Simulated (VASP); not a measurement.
These are PBEsol GGA, VASP's PBE PAW potentials (set 64) (plane waves; VASP) values and carry that method's errors.

VASP input:

### INCAR
```
SYSTEM = TiO2
PREC = Accurate
ENCUT = 620
EDIFF = 1E-6
NELM = 100
ALGO = Normal
LREAL = .FALSE.
LASPH = .TRUE.
ISMEAR = 0
SIGMA = 0.05
GGA = PS
LMAXMIX = 4
LWAVE = .FALSE.
LCHARG = .FALSE.
IBRION = 2
ISIF = 3
NSW = 40
EDIFFG = -0.02
PSTRESS = 200
```

**KPOINTS**
```
Automatic
0
G
 5 5 8
```

**POSCAR**
```
TiO2
1.0
  4.4599421032   0.0000000000   0.0000000000
  0.0000000000   4.4599421032   0.0000000000
  0.0000000000   0.0000000000   2.8941321110
Ti O
2 4
Cart
  4.4599421032   0.0000000000   0.0000000000
  2.2299710516   2.2299710516   1.4470660555
  1.3477759212   1.3477759212   0.0000000000
  3.5777469728   0.8821951304   1.4470660555
  0.8821951304   3.5777469728   1.4470660555
  3.1121661820   3.1121661820   0.0000000000
```

POTCAR, in this order: Ti_sv O (PBE.64 set). Program: vasp_std.

Output of the run:

File OUTCAR:
```
 ion  position               nearest neighbor table
   1  0.000  0.000  0.000-   3 1.91   6 1.91   5 1.91   4 1.91   4 1.91   5 1.91
   2  0.500  0.500  0.500-   4 1.91   5 1.91   3 1.91   6 1.91   3 1.91   6 1.91
   3  0.302  0.302  0.000-   1 1.91   2 1.91   2 1.91
   4  0.802  0.198  0.500-   2 1.91   1 1.91   1 1.91
   5  0.198  0.802  0.500-   2 1.91   1 1.91   1 1.91
   6  0.698  0.698  0.000-   1 1.91   2 1.91   2 1.91
  LATTYP: Found a simple tetragonal cell.
 ALAT       =     4.4599421032
 C/A-ratio  =     0.6489169689
 Subroutine PRICEL returns:
 Original cell was already a primitive cell.
 Subroutine GETGRP returns: Found 16 space group operations
The static configuration has the point symmetry D_2h.
 The point group associated with its full space group is D_4h.
The dynamic configuration has the point symmetry D_2h.
 Subroutine INISYM returns: Found 16 space group operations
 Subroutine IBZKPT returns following result:
 Found     30 irreducible k-points:

 Following reciprocal coordinates:
            Coordinates               Weight
  0.000000  0.000000  0.000000      1.000000
  0.200000  0.000000  0.000000      4.000000
  0.400000  0.000000  0.000000      4.000000
  0.200000  0.200000  0.000000      4.000000
  0.400000  0.200000  0.000000      8.000000
  0.400000  0.400000  0.000000      4.000000
  0.000000  0.000000  0.125000      2.000000
  0.200000  0.000000  0.125000      8.000000
  0.400000  0.000000  0.125000      8.000000
  0.200000  0.200000  0.125000      8.000000
  0.400000  0.200000  0.125000     16.000000
  0.400000  0.400000  0.125000      8.000000
  0.000000  0.000000  0.250000      2.000000
  0.200000  0.000000  0.250000      8.000000
  0.400000  0.000000  0.250000      8.000000
  0.200000  0.200000  0.250000      8.000000
  0.400000  0.200000  0.250000     16.000000
  0.400000  0.400000  0.250000      8.000000
...
```

### OSZICAR
```
       N       E                     dE             d eps       ncg     rms          rms(c)
DAV:   1     0.742845176559E+03    0.74285E+03   -0.27851E+04  1680   0.233E+03
DAV:   2     0.680128700604E+02   -0.67483E+03   -0.65292E+03  1732   0.644E+02
DAV:   3    -0.654081365570E+02   -0.13342E+03   -0.12893E+03  2688   0.235E+02
DAV:   4    -0.715113488819E+02   -0.61032E+01   -0.60957E+01  2260   0.547E+01
DAV:   5    -0.717574024369E+02   -0.24605E+00   -0.24599E+00  2404   0.939E+00    0.359E+01
DAV:   6    -0.560150628727E+02    0.15742E+02   -0.10296E+02  2056   0.106E+02    0.124E+01
DAV:   7    -0.558796520957E+02    0.13541E+00   -0.12320E+01  2184   0.288E+01    0.902E+00
DAV:   8    -0.559383192818E+02   -0.58667E-01   -0.26306E+00  2156   0.163E+01    0.338E+00
DAV:   9    -0.558352110942E+02    0.10311E+00   -0.12830E+00  2144   0.110E+01    0.138E+00
DAV:  10    -0.558347214084E+02    0.48969E-03   -0.12847E-01  2140   0.295E+00    0.289E-01
DAV:  11    -0.558341481380E+02    0.57327E-03   -0.12251E-02  2160   0.903E-01    0.639E-02
DAV:  12    -0.558341789043E+02   -0.30766E-04   -0.68820E-04  2120   0.224E-01    0.400E-02
DAV:  13    -0.558341753800E+02    0.35242E-05   -0.77215E-05  2288   0.591E-02    0.976E-03
DAV:  14    -0.558341756795E+02   -0.29947E-06   -0.53865E-06  1924   0.208E-02
   1 F= -.48648027E+02 E0= -.48648027E+02  d E =-.486480E+02
```

### OUTCAR
```
------------------------ aborting loop because EDIFF is reached ----------------------------------------
  FORCE on cell =-STRESS in cart. coord.  units (eV):
  Direction    XX          YY          ZZ          XY          YZ          ZX
  --------------------------------------------------------------------------------------
  Total        7.1771142      7.1771142      7.2940146      0.0000000      0.0000000      0.0000000
  in kB      199.7485554    199.7485554    203.0020464      0.0000000      0.0000000      0.0000000
  external PRESSURE =       0.8330524 kB  Pullay stress =     200.0000000 kB
  volume of cell :       57.57
      direct lattice vectors                 reciprocal lattice vectors
     4.459942103  0.000000000  0.000000000     0.224218157  0.000000000  0.000000000
     0.000000000  4.459942103  0.000000000     0.000000000  0.224218157  0.000000000
     0.000000000  0.000000000  2.894132111     0.000000000  0.000000000  0.345526728
 POSITION                                       TOTAL-FORCE (eV/Angst)
 -----------------------------------------------------------------------------------
      0.00000      0.00000      0.00000         0.000000      0.000000      0.000000
      2.22997      2.22997      1.44707         0.000000      0.000000      0.000000
      1.34778      1.34778      0.00000         0.011963      0.011963     -0.000000
      3.57775      0.88220      1.44707         0.011963     -0.011963      0.000000
      0.88220      3.57775      1.44707        -0.011963      0.011963     -0.000000
      3.11217      3.11217      0.00000        -0.011963     -0.011963      0.000000
 -----------------------------------------------------------------------------------
    total drift:                                0.000000      0.000000     -0.000000
  FREE ENERGIE OF THE ION-ELECTRON SYSTEM (eV)
  ---------------------------------------------------
  free  energy   TOTEN  =       -55.8341756795 eV

  energy  without entropy=      -55.8341756795  energy(sigma->0) =      -55.83417568
  enthalpy is  TOTEN    =       -48.6480268573 eV   P V=        7.1861488222

 reached required accuracy - stopping structural energy minimisation
```
(Selected blocks of OUTCAR.)

The compound is TiO2 in the rutile structure. It was relaxed first under an external pressure of 20 GPa.
